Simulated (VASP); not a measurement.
OSZICAR of a VASP run for the elastic constants of In by finite differences (IBRION = 6; relaxed from the simple-cubic structure, space group Pm-3m). After the first, each ionic step is a strained cell or a displaced atom, not a step of a relaxation:

OSZICAR:
```
...
DAV:   4    -0.288002533179E+01    0.20368E-02   -0.59579E-03  2860   0.109E+00    0.203E-01
DAV:   5    -0.287998511766E+01    0.40214E-04   -0.51065E-04  3628   0.255E-01    0.101E-01
DAV:   6    -0.287998909983E+01   -0.39822E-05   -0.23196E-05  3480   0.537E-02    0.240E-02
DAV:   7    -0.287998973257E+01   -0.63274E-06   -0.11400E-06  3010   0.180E-02    0.676E-03
DAV:   8    -0.287998960864E+01    0.12393E-06   -0.10607E-07  1756   0.436E-03    0.115E-03
DAV:   9    -0.287998960365E+01    0.49895E-08   -0.22688E-08  1476   0.191E-03
   5 F= -.28799896E+01 E0= -.28800812E+01  d E =0.274721E-03
       N       E                     dE             d eps       ncg     rms          rms(c)
DAV:   1    -0.305542924265E+01   -0.17544E+00   -0.44347E+00  2902   0.475E+01    0.224E+00
DAV:   2    -0.291676023239E+01    0.13867E+00   -0.29870E-01  2896   0.123E+01    0.870E-01
DAV:   3    -0.288701366660E+01    0.29747E-01   -0.74911E-02  3514   0.598E+00    0.292E-01
DAV:   4    -0.288215635483E+01    0.48573E-02   -0.41723E-03  2854   0.924E-01    0.875E-02
DAV:   5    -0.288050583752E+01    0.16505E-02   -0.66644E-04  3524   0.316E-01    0.403E-02
DAV:   6    -0.288001263233E+01    0.49321E-03   -0.76914E-05  3176   0.988E-02    0.649E-03
DAV:   7    -0.287997946554E+01    0.33167E-04   -0.60324E-06  3018   0.342E-02    0.644E-03
DAV:   8    -0.287997030478E+01    0.91608E-05   -0.32355E-07  2860   0.709E-03    0.142E-03
DAV:   9    -0.287996893043E+01    0.13744E-05   -0.28520E-08  1502   0.300E-03    0.175E-04
DAV:  10    -0.287996793225E+01    0.99818E-06   -0.51137E-09  1428   0.104E-03    0.598E-05
DAV:  11    -0.287996785403E+01    0.78218E-07   -0.21189E-09  1398   0.800E-04
   6 F= -.28799679E+01 E0= -.28799159E+01  d E =-.155967E-03
       N       E                     dE             d eps       ncg     rms          rms(c)
DAV:   1    -0.310329289976E+01   -0.22332E+00   -0.47976E+00  2930   0.427E+01    0.272E+00
DAV:   2    -0.292065607416E+01    0.18264E+00   -0.36104E-01  2918   0.135E+01    0.111E+00
DAV:   3    -0.288206142417E+01    0.38595E-01   -0.92245E-02  3480   0.628E+00    0.480E-01
DAV:   4    -0.288005498626E+01    0.20064E-02   -0.57282E-03  2926   0.107E+00    0.218E-01
DAV:   5    -0.287998454738E+01    0.70439E-04   -0.51284E-04  3622   0.266E-01    0.106E-01
DAV:   6    -0.287998911952E+01   -0.45721E-05   -0.26585E-05  3432   0.572E-02    0.219E-02
DAV:   7    -0.287998973189E+01   -0.61237E-06   -0.14246E-06  3138   0.206E-02    0.666E-03
DAV:   8    -0.287998961152E+01    0.12038E-06   -0.12638E-07  1914   0.454E-03    0.123E-03
DAV:   9    -0.287998960434E+01    0.71736E-08   -0.20461E-08  1496   0.185E-03
   7 F= -.28799896E+01 E0= -.28800812E+01  d E =0.274727E-03
       N       E                     dE             d eps       ncg     rms          rms(c)
DAV:   1    -0.294541239693E+01   -0.65423E-01   -0.17307E+00  8644   0.251E+01    0.140E+00
DAV:   2    -0.289550097455E+01    0.49911E-01   -0.97520E-02  8710   0.678E+00    0.650E-01
DAV:   3    -0.288243441527E+01    0.13067E-01   -0.31655E-02 10794   0.383E+00    0.226E-01
DAV:   4    -0.288174845313E+01    0.68596E-03   -0.21261E-03  8604   0.866E-01    0.931E-02
DAV:   5    -0.288171377275E+01    0.34680E-04   -0.19711E-04 11362   0.236E-01    0.609E-02
DAV:   6    -0.288171267340E+01    0.10994E-05   -0.14661E-05  9244   0.467E-02    0.976E-03
DAV:   7    -0.288171207359E+01    0.59981E-06   -0.22492E-06  8850   0.294E-02    0.501E-03
DAV:   8    -0.288171207069E+01    0.28947E-08   -0.74217E-08  4484   0.449E-03
   8 F= -.28817121E+01 E0= -.28816962E+01  d E =-.476641E-04
       N       E                     dE             d eps       ncg     rms          rms(c)
DAV:   1    -0.291172698233E+01   -0.30015E-01   -0.64946E-01  9002   0.969E+00    0.103E+00
DAV:   2    -0.289315901597E+01    0.18568E-01   -0.19984E-02 10546   0.283E+00    0.663E-01
DAV:   3    -0.288160566807E+01    0.11553E-01   -0.10957E-02 10666   0.345E+00    0.175E-01
DAV:   4    -0.288171649207E+01   -0.11082E-03   -0.15138E-03  8794   0.476E-01    0.197E-01
DAV:   5    -0.288172069053E+01   -0.41985E-05   -0.59170E-05 10534   0.667E-02    0.166E-01
DAV:   6    -0.288171165174E+01    0.90388E-05   -0.13716E-05  8554   0.133E-01    0.113E-01
DAV:   7    -0.288171222575E+01   -0.57401E-06   -0.21426E-06  7932   0.194E-02    0.463E-02
DAV:   8    -0.288171213961E+01    0.86143E-07   -0.25651E-08  4258   0.569E-03
   9 F= -.28817121E+01 E0= -.28816962E+01  d E =-.478334E-04
       N       E                     dE             d eps       ncg     rms          rms(c)
DAV:   1    -0.289636373557E+01   -0.14652E-01   -0.62233E-01  9062   0.969E+00    0.700E-01
DAV:   2    -0.288775021915E+01    0.86135E-02   -0.13204E-02 10654   0.238E+00    0.448E-01
DAV:   3    -0.288163373517E+01    0.61165E-02   -0.52464E-03 10518   0.290E+00    0.910E-02
DAV:   4    -0.288171861638E+01   -0.84881E-04   -0.95532E-04  8056   0.383E-01    0.992E-02
DAV:   5    -0.288171336780E+01    0.52486E-05   -0.36161E-05 12310   0.100E-01    0.329E-02
DAV:   6    -0.288171201817E+01    0.13496E-05   -0.29716E-06 10882   0.543E-02    0.184E-02
DAV:   7    -0.288171206476E+01   -0.46593E-07   -0.46594E-07  7912   0.103E-02
  10 F= -.28817121E+01 E0= -.28816961E+01  d E =-.477769E-04
       N       E                     dE             d eps       ncg     rms          rms(c)
DAV:   1    -0.291153397793E+01   -0.29822E-01   -0.66209E-01  8888   0.960E+00    0.103E+00
DAV:   2    -0.289314515621E+01    0.18389E-01   -0.21992E-02 10402   0.304E+00    0.661E-01
DAV:   3    -0.288160799525E+01    0.11537E-01   -0.10946E-02 10634   0.345E+00    0.171E-01
DAV:   4    -0.288171716275E+01   -0.10917E-03   -0.14909E-03  8850   0.473E-01    0.194E-01
DAV:   5    -0.288172092042E+01   -0.37577E-05   -0.53851E-05 10470   0.648E-02    0.164E-01
DAV:   6    -0.288171172941E+01    0.91910E-05   -0.13930E-05  8622   0.134E-01    0.106E-01
DAV:   7    -0.288171225822E+01   -0.52881E-06   -0.20700E-06  7964   0.179E-02    0.484E-02
DAV:   8    -0.288171219647E+01    0.61747E-07   -0.19869E-08  4196   0.395E-03
  11 F= -.28817122E+01 E0= -.28816962E+01  d E =-.478807E-04
       N       E                     dE             d eps       ncg     rms          rms(c)
DAV:   1    -0.289364347415E+01   -0.11931E-01   -0.61969E-01  8826   0.918E+00    0.699E-01
DAV:   2    -0.288611864507E+01    0.75248E-02   -0.14198E-02 10882   0.242E+00    0.449E-01
DAV:   3    -0.288160078840E+01    0.45179E-02   -0.52431E-03 10522   0.288E+00    0.890E-02
DAV:   4    -0.288167536187E+01   -0.74573E-04   -0.94174E-04  8090   0.377E-01    0.977E-02
DAV:   5    -0.288169976403E+01   -0.24402E-04   -0.36747E-05 12140   0.106E-01    0.278E-02
DAV:   6    -0.288171235278E+01   -0.12589E-04   -0.27946E-06 10970   0.491E-02    0.168E-02
DAV:   7    -0.288171174508E+01    0.60770E-06   -0.36575E-07  7776   0.962E-03    0.977E-03
DAV:   8    -0.288171203180E+01   -0.28672E-06   -0.35856E-08  4158   0.841E-03    0.241E-03
DAV:   9    -0.288171208411E+01   -0.52306E-07   -0.15621E-08  4000   0.173E-03
  12 F= -.28817121E+01 E0= -.28816962E+01  d E =-.476380E-04
       N       E                     dE             d eps       ncg     rms          rms(c)
DAV:   1    -0.291158756817E+01   -0.29876E-01   -0.66506E-01  8872   0.983E+00    0.103E+00
DAV:   2    -0.289314848134E+01    0.18439E-01   -0.21341E-02 10420   0.300E+00    0.661E-01
DAV:   3    -0.288160809944E+01    0.11540E-01   -0.10898E-02 10674   0.345E+00    0.169E-01
DAV:   4    -0.288171660859E+01   -0.10851E-03   -0.14794E-03  8750   0.471E-01    0.192E-01
DAV:   5    -0.288172070582E+01   -0.40972E-05   -0.56642E-05 10624   0.660E-02    0.166E-01
DAV:   6    -0.288171160242E+01    0.91034E-05   -0.13518E-05  8602   0.131E-01    0.114E-01
DAV:   7    -0.288171225379E+01   -0.65136E-06   -0.20754E-06  8010   0.176E-02    0.486E-02
DAV:   8    -0.288171215834E+01    0.95449E-07   -0.22220E-08  4206   0.553E-03
  13 F= -.28817122E+01 E0= -.28816962E+01  d E =-.478378E-04
       N       E                     dE             d eps       ncg     rms          rms(c)
DAV:   1    -0.288234949063E+01   -0.63724E-03   -0.14947E+00  1308   0.107E+01    0.484E-01
DAV:   2    -0.288296677360E+01   -0.61728E-03   -0.46871E-02  1644   0.314E+00    0.299E-01
DAV:   3    -0.288135072761E+01    0.16160E-02   -0.26994E-03  1724   0.212E+00    0.145E-02
DAV:   4    -0.288142262364E+01   -0.71896E-04   -0.54995E-04  1264   0.277E-01    0.903E-03
DAV:   5    -0.288143256636E+01   -0.99427E-05   -0.15486E-05  1714   0.451E-02    0.156E-03
DAV:   6    -0.288143255851E+01    0.78426E-08   -0.26387E-07  1230   0.470E-03
  14 F= -.28814326E+01 E0= -.28813198E+01  d E =-.338393E-03
       N       E                     dE             d eps       ncg     rms          rms(c)
DAV:   1    -0.287215854705E+01    0.92740E-02   -0.47877E+00  1232   0.183E+01    0.874E-02
DAV:   2    -0.288143425513E+01   -0.92757E-02   -0.94658E-02  1502   0.383E+00    0.575E-02
DAV:   3    -0.288148064746E+01   -0.46392E-04   -0.11125E-03  1422   0.369E-01    0.354E-02
DAV:   4    -0.288144622848E+01    0.34419E-04   -0.33132E-04  1316   0.365E-01    0.223E-02
DAV:   5    -0.288143546616E+01    0.10762E-04   -0.36861E-05  1288   0.128E-01    0.567E-03
DAV:   6    -0.288143411536E+01    0.13508E-05   -0.34489E-06  1518   0.364E-02    0.181E-03
DAV:   7    -0.288143397325E+01    0.14211E-06   -0.58540E-07  1206   0.163E-02    0.566E-04
DAV:   8    -0.288143377471E+01    0.19854E-06   -0.95465E-09   638   0.116E-03    0.120E-04
DAV:   9    -0.288143379689E+01   -0.22177E-07   -0.18562E-09   630   0.620E-04
  15 F= -.28814338E+01 E0= -.28813210E+01  d E =-.338307E-03
```

Task: Which electronic solver shows in the log?

Result: It is blocked Davidson (ALGO = Normal, or the opening steps of other solvers). The INCAR had ALGO = Normal.

Task: Can the final energy be trusted as converged?

Result: Electronically, yes: the calculation finished and met its thresholds. The final energy is that of the last displaced-atom step, and the log doesn't test the k-mesh or cutoff. It stopped with EDIFF = 1E-7, NELM = 100 (PBEsol GGA, plane waves, VASP's PBE PAW potentials (set 64)).

The structure was generated: In was put into the simple-cubic type (Pm-3m), which need not be its known phase, and which this run finds unstable to shear (negative C44). It was relaxed first, which changed the volume by -7 %.
